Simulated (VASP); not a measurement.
**K2BrF with PBE: from relaxation to properties**

What structure does K2BrF take at this level, and what are its properties? The steps: rough relaxation of the start cell, relaxing cell and atoms (PBE), density, ELF and potential (PBE), bands along the symmetry lines (PBE), total and projected DOS (PBE), elastic constants (PBE) and dielectric tensor and Born charges (PBE). The cell is invented: it takes the structure of COD entry 9008651, KCl (space group 225 there), with some of its atoms replaced by other elements, volume scaled by an estimate. It may not be a known or stable phase.

Calculated with VASP 6.6.1; PBE; plane waves and PAW (Br, K_sv, F); invented cell.

## 1. The structure

Before any relaxation, the start is as follows. The structure is trigonal, space group R-3m (No. 166). The conventional cell has a = 4.293 Å, b = 4.293 Å, c = 21.032 Å, α = 90.00°, β = 90.00°, γ = 120.00°. Br has 6 K at 3.04 Å nearest. Nearest to K lie 3 Br at 3.04 Å and 3 F at 3.04 Å. F has 6 K at 3.04 Å nearest. It derives from KCl. it takes the structure of COD entry 9008651, KCl (space group 225 there), with some of its atoms replaced by other elements, volume scaled by an estimate. Farther neighbours and most contacts between anions are not listed.

As a file:

```xyz
4
Lattice="2.1465 1.2393 7.0106 -2.1465 1.2393 7.0106 0.0000 -2.4786 7.0106" Properties=species:S:1:pos:R:3 pbc="T T T"
Br    0.0000    0.0000   10.5158
K     0.0000    0.0000   15.7738
K     0.0000    0.0000    5.2579
F     0.0000    0.0000    0.0000
```

## 2. Rough relaxation of the start cell

The start is only an estimate, so a cheap relaxation brings it near a minimum before any careful run. PBE, the usual starting point, adds the gradient of the density.

File INCAR:

```
SYSTEM = K2BrF
PREC = Normal
ENCUT = 520
EDIFF = 1E-05
NELM = 60
ISMEAR = 0
SIGMA = 0.05
LREAL = .FALSE.
ALGO = Fast
GGA = PE
NBANDS = 22
LORBIT = 11
LWAVE = .FALSE.
LCHARG = .FALSE.
KPAR = 2
IBRION = 2
NSW = 40
ISIF = 3
EDIFFG = -0.04
```

File POSCAR:

```
K2BrF
1.0
    2.1465370000      1.2393040000      7.0105600000
   -2.1465370000      1.2393040000      7.0105600000
    0.0000000000     -2.4786070000      7.0105600000
Br K F
1 2 1
Direct
    0.5000000000      0.5000000000      0.5000000000
    0.7500000000      0.7500000000      0.7500000000
    0.2500000000      0.2500000000      0.2500000000
    0.0000000000      0.0000000000      0.0000000000
```

File KPOINTS:

```
Automatic mesh
0
Gamma
5 5 5
0 0 0
```

The projector-augmented-wave data sets are Br, K_sv and F (PBE family, release 64).

The run is started by

```bash
> mpirun -np 2 vasp_std
```

What it wrote:

```text
[banner, memory and clock lines left out]
running    2 mpi-ranks, on    1 nodes
 distrk:  each k-point on    1 cores,    2 groups
 distr:  one band on    1 cores,    1 groups

 POSCAR found type information on POSCAR BrK F
 POSCAR found :  3 types and       4 ions
 LDA part: xc-table for (Slater+PW92), standard interpolation
 POSCAR, INCAR and KPOINTS ok, starting setup
 FFT: planning ... GRIDC
 FFT: planning ... GRID_SOFT
 FFT: planning ... GRID
 WAVECAR not read
 entering main loop
       N       E                     dE             d eps       ncg     rms          rms(c)
DAV:   1     0.240189590346E+03    0.24019E+03   -0.14535E+04   836   0.129E+03
DAV:   2     0.191477825359E+01   -0.23827E+03   -0.22457E+03  1106   0.349E+02
DAV:   3    -0.151087801823E+02   -0.17024E+02   -0.16960E+02  1362   0.793E+01
DAV:   4    -0.154840671343E+02   -0.37529E+00   -0.37450E+00  1174   0.115E+01
DAV:   5    -0.154945490512E+02   -0.10482E-01   -0.10481E-01  1210   0.148E+00    0.759E+00
RMM:   6    -0.138862493808E+02    0.16083E+01   -0.53142E+00   836   0.952E+00    0.413E+00
RMM:   7    -0.138464329502E+02    0.39816E-01   -0.57431E-01   867   0.267E+00    0.274E+00
RMM:   8    -0.138407150529E+02    0.57179E-02   -0.21112E-01   860   0.265E+00    0.468E-01
RMM:   9    -0.138494498780E+02   -0.87348E-02   -0.68182E-02   995   0.974E-01    0.214E-01
RMM:  10    -0.138497584484E+02   -0.30857E-03   -0.12664E-02   956   0.531E-01    0.702E-02
RMM:  11    -0.138501111571E+02   -0.35271E-03   -0.41253E-03  1222   0.254E-01    0.390E-02
RMM:  12    -0.138503429163E+02   -0.23176E-03   -0.16158E-03  1164   0.151E-01    0.134E-02
RMM:  13    -0.138504284263E+02   -0.85510E-04   -0.72838E-04  1124   0.101E-01    0.122E-02
RMM:  14    -0.138504592333E+02   -0.30807E-04   -0.32118E-04  1077   0.691E-02    0.801E-03
RMM:  15    -0.138504786093E+02   -0.19376E-04   -0.17022E-04   974   0.499E-02    0.756E-03
RMM:  16    -0.138504860944E+02   -0.74851E-05   -0.85006E-05   845   0.373E-02
   1 F= -.13850486E+02 E0= -.13850486E+02  d E =-.138505E+02
 curvature:   0.00 expect dE= 0.000E+00 dE for cont linesearch  0.000E+00
 trial: gam= 0.00000 g(F)=  0.152E+00 g(S)=  0.666E-01 ort = 0.000E+00 (trialstep = 0.100E+01)
 search vector abs. value=  0.219E+00
 bond charge predicted
       N       E                     dE             d eps       ncg     rms          rms(c)
DAV:   1    -0.145394884781E+02   -0.68901E+00   -0.29342E+01   836   0.388E+01    0.569E+00
RMM:   2    -0.140785708556E+02    0.46092E+00   -0.24122E+00   837   0.111E+01    0.163E+00
RMM:   3    -0.140314465798E+02    0.47124E-01   -0.27889E-01   848   0.353E+00    0.124E+00
RMM:   4    -0.140170537175E+02    0.14393E-01   -0.50924E-02   878   0.158E+00    0.884E-01
RMM:   5    -0.140165303999E+02    0.52332E-03   -0.14147E-02  1065   0.753E-01    0.745E-02
RMM:   6    -0.140168480961E+02   -0.31770E-03   -0.33309E-03  1242   0.342E-01    0.347E-02
RMM:   7    -0.140170335172E+02   -0.18542E-03   -0.15057E-03  1293   0.190E-01    0.218E-02
RMM:   8    -0.140171272067E+02   -0.93690E-04   -0.72008E-04  1212   0.130E-01    0.139E-02
RMM:   9    -0.140171682610E+02   -0.41054E-04   -0.40976E-04  1183   0.982E-02    0.543E-03
RMM:  10    -0.140171955346E+02   -0.27274E-04   -0.22175E-04  1045   0.688E-02    0.473E-03
RMM:  11    -0.140172105640E+02   -0.15029E-04   -0.12996E-04   918   0.512E-02    0.302E-03
RMM:  12    -0.140172198680E+02   -0.93040E-05   -0.80417E-05   840   0.390E-02
   2 F= -.14017220E+02 E0= -.14017220E+02  d E =-.166734E+00
[...]
3 F= -.14102172E+02 E0= -.14102172E+02  d E =-.251686E+00
[...]
4 F= -.14171164E+02 E0= -.14171164E+02  d E =-.689916E-01
[...]
5 F= -.14257439E+02 E0= -.14257439E+02  d E =-.155266E+00
 curvature:  -3.90 expect dE=-0.197E-02 dE for cont linesearch -0.176E-02
 ZBRENT: interpolating
 opt :   4.8135  next Energy=   -14.258758 (dE=-0.157E+00)
 bond charge predicted
       N       E                     dE             d eps       ncg     rms          rms(c)
DAV:   1    -0.142878788833E+02   -0.30447E-01   -0.20110E+00  1016   0.993E+00    0.134E+00
RMM:   2    -0.142624205460E+02    0.25458E-01   -0.15390E-01   836   0.282E+00    0.376E-01
RMM:   3    -0.142593162677E+02    0.31043E-02   -0.15698E-02   836   0.867E-01    0.249E-01
RMM:   4    -0.142585306993E+02    0.78557E-03   -0.32407E-03   928   0.386E-01    0.148E-01
RMM:   5    -0.142585554913E+02   -0.24792E-04   -0.92655E-04  1156   0.182E-01    0.360E-02
RMM:   6    -0.142585895798E+02   -0.34088E-04   -0.31517E-04  1149   0.888E-02    0.124E-02
RMM:   7    -0.142586047325E+02   -0.15153E-04   -0.14368E-04  1034   0.554E-02    0.741E-03
RMM:   8    -0.142586121810E+02   -0.74485E-05   -0.71118E-05   881   0.409E-02
   6 F= -.14258612E+02 E0= -.14258612E+02  d E =-.156440E+00
 curvature:  -2.92 expect dE=-0.613E-03 dE for cont linesearch -0.158E-05
 trial: gam=-0.01735 g(F)=  0.451E-04 g(S)=  0.165E-03 ort =-0.205E-03 (trialstep = 0.201E+01)
 search vector abs. value=  0.240E-03
 reached required accuracy - stopping structural energy minimisation
```

Elapsed: 81 s, on 2 MPI ranks of Intel Xeon 6975P-C (Granite Rapids), shared host; peak memory 0.57 GiB.

Lines that name or quote the potential files are left out of all logs, and their timing lines are given in words.

Parts of OUTCAR (step 2):

```text
ion  position               nearest neighbor table
   1  0.500  0.500  0.500-   3 3.04   2 3.04   3 3.04   3 3.04   2 3.04   2 3.04
   2  0.750  0.750  0.750-   1 3.04   1 3.04   1 3.04
   3  0.250  0.250  0.250-   1 3.04   1 3.04   1 3.04
   4  0.000  0.000  0.000-

  LATTYP: Found a trigonal (rhomboedric) cell.
 ALAT       =     7.4358218786
 COS(alpha) =     0.8333333150

 Subroutine GETGRP returns: Found 12 space group operations
 (whereof 12 operations were pure point group operations)

The static configuration has the point symmetry D_3d.

 Found     19 irreducible k-points:

   k-points           NKPTS =     19   k-points in BZ     NKDIM =     19   number of bands    NBANDS=     22

   dimension x,y,z NGX =    42 NGY =   42 NGZ =   42
   dimension x,y,z NGXF=    84 NGYF=   84 NGZF=   84

   ENCUT  =  520.0 eV  38.22 Ry    6.18 a.u.  13.83 13.83 13.83*2*pi/ulx,y,z

   NELECT =      32.0000    total number of electrons

 k-points in reciprocal lattice and weights: Automatic mesh
   0.00000000  0.00000000  0.00000000       0.008
   0.20000000  0.00000000  0.00000000       0.048
   0.40000000  0.00000000  0.00000000       0.048
   0.20000000  0.20000000  0.00000000       0.048
   0.40000000  0.20000000  0.00000000       0.096
  -0.40000000  0.20000000 -0.00000000       0.096
  -0.20000000  0.20000000  0.00000000       0.048
   0.40000000  0.40000000  0.00000000       0.048
  -0.40000000  0.40000000  0.00000000       0.048
[...]
0.40000000  0.40000000  0.40000000       0.016
  -0.40000000  0.40000000  0.40000000       0.048

 average (electrostatic) potential at core
       1 -64.5792       2 -36.7801       3 -36.7801       4 -77.9643

 E-fermi :  -1.1118

 k-point     1 :       0.0000    0.0000    0.0000
  band No.  band energies     occupation
    ...
     12      -3.0488      2.00000
     13      -3.0488      2.00000
     14      -2.1924      2.00000
     15      -1.3971      2.00000
     16      -1.3971      2.00000
     17       2.6447      0.00000
     18       5.4324      0.00000
     19       5.8960      0.00000
     20       6.6106      0.00000
     21       6.6106      0.00000
    ...

 k-point     2 :       0.2000    0.0000    0.0000
  band No.  band energies     occupation
    ...
     12      -3.0782      2.00000
     13      -3.0432      2.00000
     14      -2.2147      2.00000
     15      -1.9166      2.00000
     16      -1.5016      2.00000
     17       3.4105      0.00000
     18       5.7101      0.00000
     19       5.9466      0.00000
     20       6.4033      0.00000
     21       7.1815      0.00000
    ...

 k-point     3 :       0.4000    0.0000    0.0000
  band No.  band energies     occupation
    ...
     12      -3.0360      2.00000
     13      -2.9707      2.00000
     14      -2.5440      2.00000
     15      -2.1857      2.00000
     16      -1.6571      2.00000
     17       4.6855      0.00000
     18       5.2712      0.00000
     19       5.6913      0.00000
     20       6.6778      0.00000
     21       7.2876      0.00000
    ...

  Total       -0.0802705     -0.0802705      0.0279140      0.0000000      0.0000000     -0.0000000
  in kB       -1.1484698     -1.1484697      0.3993799      0.0000000      0.0000000     -0.0000000
  external PRESSURE =      -0.6325199 kB  Pullay stress =       0.0000000 kB

  energy-cutoff  :      520.00
  volume of cell :      111.98
      direct lattice vectors                 reciprocal lattice vectors
     2.132457674  1.231175299  7.108786498     0.234471242  0.135372040  0.046890322
    -2.132457674  1.231175299  7.108786498    -0.234471242  0.135372040  0.046890322
     0.000000000 -2.462349598  7.108786496     0.000000000 -0.270744080  0.046890341

 POSITION                                       TOTAL-FORCE (eV/Angst)
 -----------------------------------------------------------------------------------
      0.00000      0.00000     10.66318        -0.000000      0.000000     -0.000000
      0.00000      0.00000     15.66030         0.000000      0.000000      0.021624
      0.00000      0.00000      5.66606         0.000000     -0.000000     -0.021624
      0.00000      0.00000      0.00000         0.000000     -0.000000      0.000000
 -----------------------------------------------------------------------------------
    total drift:                                0.000000     -0.000000      0.000000

  FREE ENERGIE OF THE ION-ELECTRON SYSTEM (eV)
  ---------------------------------------------------
  free  energy   TOTEN  =       -14.2586121810 eV

  energy  without entropy=      -14.2586121810  energy(sigma->0) =      -14.25861218

 reached required accuracy - stopping structural energy minimisation

 total charge
# of ion       s       p       d       tot
------------------------------------------
    1        1.600   3.313   0.001   4.914
    2        1.957   5.581   0.025   7.563
    3        1.957   5.581   0.025   7.563
    4        1.730   4.327   0.000   6.056
--------------------------------------------------
tot          7.243  18.802   0.052  26.096

[... 3 further parts left out ...]
```

CONTCAR:

```
K2BrF
   1.00000000000000
     2.1324576736211687    1.2311752990368996    7.1087864976172268
    -2.1324576736211687    1.2311752990368996    7.1087864976172268
     0.0000000000000000   -2.4623495975336205    7.1087864962176130
  Br              K               F
     1     2     1
Direct
     0.5000000000000000    0.5000000000000000    0.5000000000000000
     0.7343167726169942    0.7343167726169942    0.7343167725413160
     0.2656832273830058    0.2656832273830058    0.2656832274586839
     0.0000000000000000    0.0000000000000000    0.0000000000000000
```

The gap is read on the k-mesh alone, so it is an upper bound where the band edges lie off the mesh. This relaxation is a rough one on cheap settings, only to bring the start near its minimum. The run keeps the 12 symmetry operations of its start, so it cannot find a distortion of lower symmetry.

The steps of the relaxation:

| step | energy less that of the first step (eV) | largest force (eV/Å) | pressure (GPa) | volume (Å³) |
| --- | --- | --- | --- | --- |
| 1 | 0.0000 | 1.2554 | 1.94 | 111.90 |
| 2 | -0.1667 | 0.8745 | 0.34 | 117.48 |
| 3 | -0.2517 | 0.4030 | -1.39 | 126.63 |
| 4 | -0.3207 | 0.3135 | -1.14 | 122.51 |
| 5 | -0.4070 | 0.0619 | 0.08 | 110.69 |
| 6 | -0.4081 | 0.0216 | -0.06 | 111.98 |

| conventional cell, symmetrised | before | after | change |
| --- | --- | --- | --- |
| a (Å) | 4.293 | 4.265 | -0.7 % |
| b (Å) | 4.293 | 4.265 | -0.7 % |
| c (Å) | 21.032 | 21.326 | +1.4 % |
| volume (Å³/atom) | 27.97 | 28.00 | +0.1 % |

The atoms that moved most (Å, as changes of fractional coordinates times the final cell):

| atom | dx | dy | dz | length |
| --- | --- | --- | --- | --- |
| K2 | 0.000 | 0.000 | -0.334 | 0.334 |
| K3 | 0.000 | 0.000 | 0.334 | 0.334 |

The relaxed structure:

```xyz
4
Lattice="2.1325 1.2312 7.1088 -2.1325 1.2312 7.1088 0.0000 -2.4623 7.1088" Properties=species:S:1:pos:R:3 pbc="T T T"
Br    0.0000    0.0000   10.6632
K     0.0000    0.0000   15.6603
K     0.0000    0.0000    5.6661
F     0.0000    0.0000    0.0000
```

This step gave:

```
electrons                       : 32
bands                           : 22
irreducible k-points            : 19
symmetry operations             : 12
free energy (TOTEN)             : -14.26 eV
Fermi energy                    : -1.112 eV
pressure                        : -0.06325 GPa
metallic                        : no
valence top at k                : 0, 0, 0
conduction bottom at k          : 0, 0, 0
least direct gap at k           : 0, 0, 0
SCF cycles over all ionic steps : 76
gap on the k-mesh               : 4.042 eV
least direct gap on the k-mesh  : 4.042 eV
```

It ends with a largest force of 0.022 eV/Å and a pressure of -0.06 GPa.

(Part 1 of 5 ends here.)

[Lines on the potential files, build, host, timing and source positions are cut from VASP's logs without a mark.]

[Logs are printed without paths, hosts, clocks, repeated set-up lines and the standing remarks that a program may print on its own settings, such as how far it seeks lower states.]

[Hosts, paths, dates, database ids (printed as entryN), source tags and the programs' standing remarks are cut or masked in the printed files.]

[A measured line is paired with the nearest computed mode of its activity, which favours agreement.]

[In band tables of VASP the shares of atoms and orbitals are scaled to a sum of 1 inside the atoms' spheres.]
